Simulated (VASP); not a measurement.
## From an unnamed-code input to VASP: LaP (strained rocksalt)

Unnamed-code input

```yaml
crystal:
  lattice:
    - [0.051839046, 3.0892831484, 3.0892831484]
    - [3.0892831484, 0.051839046, 3.0892831484]
    - [3.0892831484, 3.0892831484, 0.051839046]
  atoms:
    - { symbol: La, position: [0.0, 0.0, 0.0] }
    - { symbol: P, position: [0.5, 0.5, 0.5] }
kpoints:
  mp_grid: { grid: [8, 8, 8] }
  band_path:
    path:
      - [0.0, 0.0, 0.0]
      - [0.5, 0.0, 0.5]
      - [0.625, 0.25, 0.625]
      - [0.375, 0.375, 0.75]
      - [0.5, 0.5, 0.5]
      - [0.5, 0.25, 0.75]
      - [0.0, 0.5, 0.5]
    npoints: 1
hamiltonian:
  xc: r2scan
scf:
  occupations: { method: fermi_dirac, width: 0.02 }
  n_extra_bands: 4
output:
  forces: true
  stress: true
  eigenvalues: true
```

Task: Which VASP files do the same job?

Result: 

INCAR

```
ENCUT = 520
LASPH = .TRUE.
LREAL = .FALSE.
NELM = 120
SIGMA = 0.02
ISMEAR = -1
LWAVE = .FALSE.
LCHARG = .TRUE.
ISIF = 2
NSW = 0
IBRION = -1
ALGO = Normal
LELF = .TRUE.
METAGGA = R2SCAN
EDIFF = 1E-7
PREC = Accurate
NBANDS = 15
```

KPOINTS

```
KPOINTS created by Atomic Simulation Environment
0
Gamma
8 8 8
0 0 0
```

KPOINTS_OPT

```
special points
7
Reciprocal
0.0000000000 0.0000000000 0.0000000000 1
0.5000000000 0.0000000000 0.5000000000 1
0.6250000000 0.2500000000 0.6250000000 1
0.3750000000 0.3750000000 0.7500000000 1
0.5000000000 0.5000000000 0.5000000000 1
0.5000000000 0.2500000000 0.7500000000 1
0.0000000000 0.5000000000 0.5000000000 1
```

POSCAR

```
La P
 1.0000000000000000
     0.0518390460000000    3.0892831483999998    3.0892831483999998
     3.0892831483999998    0.0518390460000000    3.0892831483999998
     3.0892831483999998    3.0892831483999998    0.0518390460000000
 La  P
   1   1
Cartesian
  0.0000000000000000  0.0000000000000000  0.0000000000000000
  3.1152026714000005  3.1152026714000005  3.1152026714000010
```

VASP ran with the recommended PBE PAW datasets (16 valence electrons in the cell). Other inputs would serve too.

|  | unnamed code | VASP |
| --- | --- | --- |
| gap between bands v and c | 0.13 eV | 0.13 eV |
| least direct gap | 0.39 eV | 0.40 eV |
| pressure | -1.9 GPa | -2.2 GPa |

Datasets and cutoffs are each program's own. VASP's cell holds 16 valence electrons and the unnamed code's 16. The unnamed code's stress includes a Pulay correction; VASP's doesn't.

Run time: the r2SCAN single point behind this (2 atoms in its input) took 7.2 min of wall time on one MPI rank of Intel Xeon Platinum 8488C. Command: `mpirun -np 1 vasp_std`. The host was shared with other jobs, which can slow a run.
